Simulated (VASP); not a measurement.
Calculation: PBEsol GGA, VASP's PBE PAW potentials (set 64) (plane waves; VASP).

VASP ran on this input.

INCAR:
```
ALGO = Normal
EDIFF = 1E-7
ENCUT = 400
GGA = PS
ICHARG = 11
ISMEAR = 0
LASPH = T
LCHARG = F
LMAXMIX = 4
LORBIT = 11
LREAL = F
LWAVE = F
NELM = 100
PREC = Accurate
SIGMA = 0.05
SYSTEM = V
```

File POSCAR:
```
V
1.0
 -1.4758648784   1.4758648784   1.4758648784
  1.4758648784  -1.4758648784   1.4758648784
  1.4758648784   1.4758648784  -1.4758648784
V
1
Cartesian
  0.0000000000   0.0000000000   0.0000000000
```

File KPOINTS:
```
k-points along high-symmetry lines
15
Line-mode
Reciprocal
  0.000000   0.000000   0.000000 ! GAMMA
  0.500000  -0.500000   0.500000 ! H

  0.500000  -0.500000   0.500000 ! H
  0.000000   0.000000   0.500000 ! N

  0.000000   0.000000   0.500000 ! N
  0.000000   0.000000   0.000000 ! GAMMA

  0.000000   0.000000   0.000000 ! GAMMA
  0.250000   0.250000   0.250000 ! P

  0.250000   0.250000   0.250000 ! P
  0.500000  -0.500000   0.500000 ! H

  0.250000   0.250000   0.250000 ! P
  0.000000   0.000000   0.500000 ! N
```

POTCAR, in this order: V_sv (PBE.64 set). Program: vasp_std. Read from the step before: CHGCAR.

What VASP printed:

OSZICAR:
```
       N       E                     dE             d eps       ncg     rms          rms(c)
DAV:   1     0.686844732979E+02    0.68684E+02   -0.66713E+03  1834   0.121E+03
DAV:   2    -0.940954139546E+01   -0.78094E+02   -0.75981E+02  1840   0.326E+02
DAV:   3    -0.105441842310E+02   -0.11346E+01   -0.11092E+01  1868   0.455E+01
DAV:   4    -0.105500968672E+02   -0.59126E-02   -0.59124E-02  1862   0.353E+00
DAV:   5    -0.105501593863E+02   -0.62519E-04   -0.62520E-04  1888   0.351E-01
DAV:   6    -0.105501605952E+02   -0.12088E-05   -0.12084E-05  1852   0.453E-02
DAV:   7    -0.105501606264E+02   -0.31254E-07   -0.30715E-07  1726   0.640E-03
   1 F= -.10550161E+02 E0= -.10546427E+02  d E =-.746732E-02
```

### OUTCAR
```
 val. band max:       10.5671500358   @ k =   0.0000   0.0000   0.0357

 cond. band min:      10.5716421759   @ k =   0.0000   0.0000   0.0000



 k-point     1 :       0.0000    0.0000    0.0000
  band No.  band energies     occupation
      1     -53.2658      2.00000
      2     -26.5913      2.00000
      3     -26.5913      2.00000
      4     -26.5913      2.00000
      5       3.4537      2.00000
      6      10.5716      0.92277
      7      10.5716      0.92276
      8      10.5716      0.92276
      9      12.6970      0.00000
     10      12.6970      0.00000

 k-point     2 :       0.0357   -0.0357    0.0357
  band No.  band energies     occupation
      1     -53.2599      2.00000
      2     -26.6109      2.00000
      3     -26.5997      2.00000
      4     -26.5997      2.00000
      5       3.5620      2.00000
      6      10.5638      1.09961
      7      10.5638      1.09961
      8      10.6108      0.22853
      9      12.6069      0.00000
     10      12.7306      0.00000

 k-point     3 :       0.0714   -0.0714    0.0714
  band No.  band energies     occupation
      1     -53.2426      2.00000
      2     -26.6672      2.00000
      3     -26.6246      2.00000
      4     -26.6246      2.00000
      5       3.8802      2.00000
      6      10.5464      1.46216
      7      10.5464      1.46215
      8      10.7268      0.00001
      9      12.3444      0.00000
     10      12.8271      0.00000

 k-point     4 :       0.1071   -0.1071    0.1071
  band No.  band energies     occupation
      1     -53.2145      2.00000
      2     -26.7512      2.00000
      3     -26.6645      2.00000
      4     -26.6645      2.00000
      5       4.3870      2.00000
      6      10.5378      1.60981
      7      10.5378      1.60981
      8      10.9163      0.00000
      9      11.9310      0.00000
     10      12.9756      0.00000

 k-point     5 :       0.1429   -0.1429    0.1429
  band No.  band energies     occupation
...
```

The density is held fixed in this step, so its total energy and stress have no physical meaning. The occupations and the printed band edges come from filling the bands at the k-points of the path alone, so they don't give the true Fermi level. The small step between the two edges is no gap: V is a metal.

The compound is V in the bcc structure. It was relaxed first, which changed the volume by -8 %. The run is not spin-polarised, so no magnetic state was tried.
